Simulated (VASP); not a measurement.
Data:

```yaml
crystal:
  lattice:
    - [1.78670, -3.09466, 0.00000]
    - [1.78670, 3.09466, 0.00000]
    - [0.00000, 0.00000, 6.13965]
  atoms:
    - { symbol: Pt, position: [0.00000, 0.00000, 0.00000] }
    - { symbol: S, position: [0.33333, 0.66667, 0.18330] }
    - { symbol: S, position: [0.66667, 0.33333, 0.80041] }
```

Method: PBE GGA, VASP's PBE PAW potentials (set 64) (plane waves; VASP 6.6.1). Settings: 480 eV cut-off, 8×8×4 Γ-centred mesh, Gaussian smearing of 0.050 eV, potentials Pt S.

Without a dispersion term in the relaxation, distances and binding between the weakly bound layers, chains or molecules are unreliable, and so is what depends on them.

Task: Give the force on each atom (eV/Å).

Result: 
```csv
atom,Fx,Fy,Fz
Pt1,0.000,0.000,-0.980
S2,0.000,0.000,1.158
S3,0.000,0.000,-0.178
```

Task: Give the stress tensor in GPa (positive for a compressed cell).

Result: 
```
3.27  0.00  0.00
0.00  3.27  0.00
0.00  0.00  3.63
```
The pressure is its mean diagonal, 3.39 GPa.

The compound is PtS2 in the 1T layered structure. This cell was strained or had an atom moved on purpose.
